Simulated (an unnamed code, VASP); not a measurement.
# HfS2 in two plane-wave programs, part 2 of 2

One calculation is typed for both programs; each brings its own data sets. How far apart do they land? Of the first pair: The structure shown is the start of the unnamed-code relaxation below; VASP solves that cell, so the two are compared at the walk's first step.

VASP 6.6.1 and the unnamed code.

So far: The starting structure; the unnamed code: relaxation, PBE with D3(BJ); VASP: single point, PBE with D3(BJ), start cell, pair 1.

## Step 3: VASP: single point, PBE with D3(BJ), start cell, pair 1 (continued)

Level of this step: PBE with D3(BJ); plane waves and PAW (S, Hf_pv) (VASP).

Numbers of over 12 decimals in the logs are rounded to 6 here.

Parts of OUTCAR (step 3):

```text
ion  position               nearest neighbor table
   1  0.333  0.667  0.000-   3 2.57   3 2.57   3 2.57
   2  0.667  0.333  0.496-   3 2.57   3 2.57   3 2.57
   3  0.000  0.000  0.248-   2 2.57   1 2.57   2 2.57   2 2.57   1 2.57   1 2.57

  LATTYP: Found a hexagonal cell.
 ALAT       =     3.6700000000
 C/A-ratio  =     1.5940054496

 Subroutine GETGRP returns: Found 12 space group operations
 (whereof  6 operations were pure point group operations)

The static configuration has the point symmetry C_3v.
 The point group associated with its full space group is D_3d.

 Found     35 irreducible k-points:

   k-points           NKPTS =     35   k-points in BZ     NKDIM =     35   number of bands    NBANDS=     17

   dimension x,y,z NGX =    24 NGY =   24 NGZ =   40
   dimension x,y,z NGXF=    48 NGYF=   48 NGZF=   80

   ENCUT  =  400.0 eV  29.40 Ry    5.42 a.u.   5.98  5.98  9.54*2*pi/ulx,y,z

   NELECT =      22.0000    total number of electrons

 k-points in reciprocal lattice and weights: Automatic mesh
   0.00000000  0.00000000  0.00000000       0.004
   0.12500000  0.00000000  0.00000000       0.023
   0.25000000  0.00000000  0.00000000       0.023
   0.37500000  0.00000000  0.00000000       0.023
   0.50000000  0.00000000  0.00000000       0.012
   0.12500000  0.12500000  0.00000000       0.023
   0.25000000  0.12500000  0.00000000       0.047
   0.37500000  0.12500000  0.00000000       0.047
   0.25000000  0.25000000  0.00000000       0.023
[...]
0.25000000  0.25000000  0.50000000       0.023
   0.37500000  0.25000000  0.50000000       0.023

 average (electrostatic) potential at core
       1 -87.3219       2 -87.3219       3 -39.5352

 E-fermi :   3.7496

 k-point     1 :       0.0000    0.0000    0.0000
  band No.  band energies     occupation
    ...
      7       0.4243      2.00000
      8       0.4243      2.00000
      9       3.0346      2.00000
     10       3.0346      2.00000
     11       3.2404      2.00000
     12       5.1059      0.00000
     13       5.1059      0.00000
     14       5.7201      0.00000
     15       8.4102      0.00000
     16       8.4102      0.00000
    ...

 k-point     2 :       0.1250    0.0000    0.0000
  band No.  band energies     occupation
    ...
      7       0.2530      2.00000
      8       0.5129      2.00000
      9       2.0370      2.00000
     10       2.6527      2.00000
     11       3.1975      2.00000
     12       5.0863      0.00000
     13       5.5635      0.00000
     14       5.9902      0.00000
     15       8.0542      0.00000
     16       8.4037      0.00000
    ...

 k-point     3 :       0.2500    0.0000    0.0000
  band No.  band energies     occupation
    ...
      7       0.0153      2.00000
      8       0.5300      2.00000
      9       0.6900      2.00000
     10       2.1046      2.00000
     11       2.6885      2.00000
     12       4.7587      0.00000
     13       6.2658      0.00000
     14       6.5406      0.00000
     15       8.5217      0.00000
     16       8.6551      0.00000
    ...

 Edisp (eV)   -0.96849

  Total      -1.83729    -1.83729    -1.10148     0.00000    -0.00000     0.00000
  in kB     -43.13907   -43.13906   -25.86250     0.00000    -0.00000     0.00000
  external pressure =      -37.38 kB  Pullay stress =        0.00 kB

  energy-cutoff  :      400.00
  volume of cell :       68.24
      direct lattice vectors                 reciprocal lattice vectors
     3.670000000  0.000000000  0.000000000     0.272479564  0.157316161  0.000000000
    -1.835000000  3.178313000  0.000000000     0.000000000  0.314632322  0.000000000
     0.000000000  0.000000000  5.850000000     0.000000000  0.000000000  0.170940171

 POSITION                                       TOTAL-FORCE (eV/Angst)
 -----------------------------------------------------------------------------------
      0.00000      2.11888      0.00000        -0.000000      0.000000      0.292254
      1.83500      1.05944      2.90000         0.000000     -0.000000     -0.292254
      0.00000      0.00000      1.45000        -0.000000      0.000000      0.000000
 -----------------------------------------------------------------------------------
    total drift:                               -0.000000     -0.000000     -0.000026

  FREE ENERGIE OF THE ION-ELECTRON SYSTEM (eV)
  ---------------------------------------------------
  free  energy   TOTEN  =       -23.8485270334 eV

  energy  without entropy=      -23.8485270334  energy(sigma->0) =      -23.84852703

 total charge
# of ion       s       p       d       tot
------------------------------------------
    1        1.342   2.417   0.000   3.758
    2        1.342   2.417   0.000   3.758
    3        0.305   6.497   1.397   8.199
--------------------------------------------------
tot          2.989  11.330   1.397  15.715

[... 3 further parts left out ...]
```

Harder data sets than Hf_pv exist (the GW ones), and pressures, volumes and forces can shift noticeably with them.

## Step 4: Comparison

Known differences besides the potentials themselves: fixed occupations in the unnamed code, narrow Gaussian smearing in VASP; the data sets hold 38 valence electrons in the unnamed code (on its default PAW (the set named soft_2) files) and 22 in VASP; the cutoff is 420 eV in the unnamed code and 400 eV in VASP. Total energies have different zeros and are not compared.

Forces (eV/Å; atoms numbered as in POSCAR):

| atom | unnamed code x, y, z | VASP x, y, z |
| --- | --- | --- |
| S1 | 0.000, 0.000, 0.229 | 0.000, 0.000, 0.292 |
| S2 | 0.000, 0.000, -0.229 | 0.000, 0.000, -0.292 |
| Hf3 | 0.000, 0.000, 0.000 | 0.000, 0.000, 0.000 |

The forces differ by 30 meV/Å r.m.s., which is 21.5 % of the r.m.s. force of 0.138 eV/Å (both taken over all components).

## Step 5: unnamed code: relaxation, PBE with D3(BJ)

This run makes the geometry at which the two programs are then compared. The cell compared in this pair holds 66.82 Å³, against 68.24 Å³ for the pair before.

The structure compared here is the end of the unnamed-code relaxation.

This is the run of step 2 again, met here at its other cell.

## Step 6: VASP: single point, PBE with D3(BJ), cell relaxed in part, pair 2

The same cell, functional and mesh now go to VASP, with its own data sets.

File INCAR:

```
SYSTEM = HfS2
PREC = Accurate
ENCUT = 500
EDIFF = 1E-06
NELM = 120
ISMEAR = 0
SIGMA = 0.01
LREAL = .FALSE.
ALGO = Normal
GGA = PE
IVDW = 12
NBANDS = 17
LASPH = .TRUE.
LORBIT = 11
LWAVE = .FALSE.
LCHARG = .FALSE.
ISIF = 2
GGA_COMPAT = .FALSE.
EFERMI = MIDGAP
```

File POSCAR:

```
HfS2
1.0
    3.6700000000      0.0000000000      0.0000000000
   -1.8350000000      3.1783132319      0.0000000000
    0.0000000000      0.0000000000      5.7284834053
S Hf
2 1
Direct
    0.3333333333      0.6666666667      0.9988527751
    0.6666666667      0.3333333333      0.4968737206
    0.0000000000      0.0000000000      0.2478632479
```

File KPOINTS:

```
Automatic mesh
0
Gamma
8 8 4
0 0 0
```

The projector-augmented-wave data sets are S and Hf_pv (PBE family, release 64).

The run is started by

```bash
$ mpirun -np 1 vasp_std
```

Output:

```text
[... set-up lines as in an earlier step ...]
 entering main loop
       N       E                     dE             d eps       ncg     rms          rms(c)
DAV:   1     0.899374964965E+02    0.89937E+02   -0.10955E+04  1190   0.112E+03
DAV:   2    -0.196036772612E+02   -0.10954E+03   -0.10730E+03  1555   0.240E+02
DAV:   3    -0.246879239464E+02   -0.50842E+01   -0.50690E+01  1546   0.456E+01
DAV:   4    -0.247480254710E+02   -0.60102E-01   -0.60074E-01  1691   0.573E+00
[...]
DAV:  12    -0.228686928131E+02   -0.10893E-05   -0.18257E-05  1507   0.231E-02    0.250E-02
DAV:  13    -0.228686947698E+02   -0.19567E-05   -0.52047E-06  1442   0.128E-02    0.636E-03
DAV:  14    -0.228686948723E+02   -0.10246E-06   -0.68290E-07  1121   0.521E-03
   1 F= -.23860285E+02 E0= -.23860285E+02  d E =0.000000E+00
```

Parts of OUTCAR (step 6):

```text
 Edisp (eV)   -0.99159

  Total      -1.40824    -1.40824    -0.19744     0.00000     0.00000     0.00000
  in kB     -33.76649   -33.76649    -4.73414     0.00000     0.00000     0.00000
  external pressure =      -24.09 kB  Pullay stress =        0.00 kB

 POSITION                                       TOTAL-FORCE (eV/Angst)
 -----------------------------------------------------------------------------------
     -0.00000      2.11888      5.72191        -0.000000     -0.000000      0.060182
      1.83500      1.05944      2.84633         0.000000      0.000000     -0.060182
      0.00000      0.00000      1.41988         0.000000      0.000000     -0.000000
 -----------------------------------------------------------------------------------
    total drift:                                0.000000     -0.000000     -0.000012

  FREE ENERGIE OF THE ION-ELECTRON SYSTEM (eV)
  ---------------------------------------------------
  free  energy   TOTEN  =       -23.8602854505 eV

  energy  without entropy=      -23.8602854505  energy(sigma->0) =      -23.86028545

[... 1 part as in an earlier step ...]

[... 2 further parts left out ...]
[key lines of the parts left out:]
E-fermi :   4.0169
```

The run ends at a pressure of -2.41 GPa, with forces up to 0.060 eV/Å.

## Step 7: Comparison

What differs besides the data sets and the points named for the pairs above, as far as they apply: the data sets hold 38 valence electrons in the unnamed code (on its default PAW (the set named soft_2) files) and 22 in VASP; the cutoff is 420 eV in the unnamed code and 500 eV in VASP; the unnamed code's pressure holds a Pulay correction, VASP's none. Total energies have different zeros and are not compared.

Compared:

| quantity | unnamed code | VASP | difference |
| --- | --- | --- | --- |
| pressure (GPa) | -1.82 | -2.41 | +0.59 |
| gap on the k mesh (eV) | 0.950 | 0.969 | -0.020 |

Forces (eV/Å; atoms numbered as in POSCAR):

| atom | unnamed code x, y, z | VASP x, y, z |
| --- | --- | --- |
| S1 | 0.000, 0.000, -0.005 | 0.000, 0.000, 0.060 |
| S2 | 0.000, 0.000, 0.005 | 0.000, 0.000, -0.060 |
| Hf3 | 0.000, 0.000, 0.000 | 0.000, 0.000, 0.000 |

The forces differ by 31 meV/Å r.m.s., where the r.m.s. force is 0.002 eV/Å in the unnamed code and 0.028 eV/Å in VASP: the atoms lie near their places of rest in the unnamed code, so a percentage would say little (all taken over all components). A gap on the mesh is an upper bound, since the band edges may lie between its points; neither run holds spin-orbit coupling, which can move the band edges of a compound of Hf.

## Step 8: Outcome

```
r.m.s. force difference (single point, PBE with D3(BJ), start cell, pair 1)           : 30 meV/Å
r.m.s. force difference (single point, PBE with D3(BJ), cell relaxed in part, pair 2) : 31 meV/Å
difference in pressure (single point, PBE with D3(BJ), cell relaxed in part, pair 2)  : 0.59 GPa
```

What this shows: The r.m.s. force difference is 31 meV/Å (single point, PBE with D3(BJ), cell relaxed in part, pair 2), beyond the 12 meV/Å picked in this series as the mark of a large difference. The data sets hold unlike numbers of valence electrons (38 in the unnamed code and 22 in VASP), so part of the differences may come from the potentials. What causes the difference of the single point, PBE with D3(BJ), start cell, pair 1 pair stays open here. What causes the difference of the single point, PBE with D3(BJ), cell relaxed in part, pair 2 pair stays open here. Such differences can come from data sets, numerical settings and the points named under the comparisons, not from the functional's error against experiment.

[Lines on the potential files, build, host, timing and source positions are cut from VASP's logs without a mark.]

[Logs are printed without paths, hosts, clocks, repeated set-up lines and the standing remarks that a program may print on its own settings, such as how far it seeks lower states.]

[Hosts, paths, dates, database ids (printed as entryN), source tags and the programs' standing remarks are cut or masked in the printed files.]

[VASP runs that did not converge can be left out without a line of their own.]
